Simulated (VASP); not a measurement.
VASP input:

**POSCAR**
```
Ir
1
    0.0000000000     1.9361131713     1.9361131713
    2.0135576982     0.0000000000     1.9361131713
    2.0135576982     1.9361131713     0.0000000000
Ir
1
Direct
  0.0000000000   0.0000000000   0.0000000000
```

### KPOINTS
```
Automatic
0
G
16 16 16
```

**INCAR**
```
! general
SYSTEM   =  Ir
PREC     =  Accurate
ENCUT    =  480
LREAL    =  .False.
LASPH    =  .True.

! electronic loop
EDIFF    =  1E-7
NELM     =  100
ALGO     =  Normal
LMAXMIX  =  6

! smearing
ISMEAR   =  1
SIGMA    =  0.1

! functional
GGA      =  PE

! ions
ISIF     =  2

! output
LWAVE    =  .False.
LCHARG   =  .False.
```

POTCAR, in this order: Ir (PBE.64 set). Program: vasp_std.

Question: Translate this PBE calculation to the unnamed code.

Answer: One equivalent input (not run):
Unnamed-code input:
```yaml
crystal:
  lattice:
    - [0.0000000, 1.9361132, 1.9361132]
    - [2.0135577, 0.0000000, 1.9361132]
    - [2.0135577, 1.9361132, 0.0000000]
  atoms:
    - { symbol: Ir, position: [0.0000000, 0.0000000, 0.0000000] }
kpoints:
  mp_grid: { grid: [16, 16, 16] }
hamiltonian:
  xc: pbe
  pseudopotentials: { kind: paw }
scf:
  occupations: { method: methfessel_paxton, width: 0.1 }
  max_iter: 100
output: { forces: true, stress: true, eigenvalues: true }
```
The two are equivalent in intent, not identical: each code has its own PAW files, so the cut-off isn't converted (ENCUT is set for VASP's; basis.ecutwfc is left out, and the unnamed code then takes the one that its files recommend); the unnamed code stops its SCF on the density residual and VASP on the energy change (EDIFF).

The compound is Ir in the fcc structure. This cell was strained or had an atom moved on purpose.
